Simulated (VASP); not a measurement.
Here is a VASP 6.6.1 calculation.

File INCAR:

```
ALGO = Normal
EDIFF = 1E-6
ENCUT = 400
GGA = RP
ISIF = 2
ISMEAR = 0
ISYM = 0
LASPH = True
LCHARG = False
LREAL = False
LWAVE = False
NBANDS = 27
NELM = 60
PREC = Accurate
SIGMA = 0.01
```

The input KPOINTS:

```
k-points
0
Gamma
  1 1 1
```

POSCAR

```
HfCl4                                   
1.0
   14.0357389530      0.0000000000      0.0000000000
    0.0000000000     14.5357389530      0.0000000000
    0.0000000000      0.0000000000     15.0357389530
  Hf              Cl            
     1     4
Selective dynamics
Direct
     0.4999965332999992    0.5034335218999999    0.4999968914000021   F   F   F
     0.3593349257113573    0.4636941426053553    0.4305696365705056   T   T   T
     0.4774700589980844    0.5049893816623121    0.6519617748462556   T   T   T
     0.6162860885984364    0.3975099538677884    0.4644065634654810   T   T   T
     0.5469127531447759    0.6475697272942381    0.4530654316724682   T   T   T
```

Potentials or basis: VASP PAW PBE potentials, release 64 (Hf_pv, Cl).

Command:

```bash
$ cat potpaw_PBE.64/Hf_pv/POTCAR potpaw_PBE.64/Cl/POTCAR > POTCAR
$ mpirun -np 1 vasp_gam > vasp.out
```

(1) What does it give for the gap between the frontier levels?

(2) Predict the largest force.

Results:

(1) 5.41 eV.

(2) 0.273 eV/Å.

Caveat: the PAW data sets were made with another functional, which shifts forces and pressure a little; spin-orbit coupling is left out, which moves the levels of the heavy elements.

Time and hardware: the RPBE single point behind this (5 atoms in its input) took 4 min (wall time) on one MPI rank of Intel Xeon Platinum 8375C (Ice Lake). The host was shared with other jobs, which can slow a run.
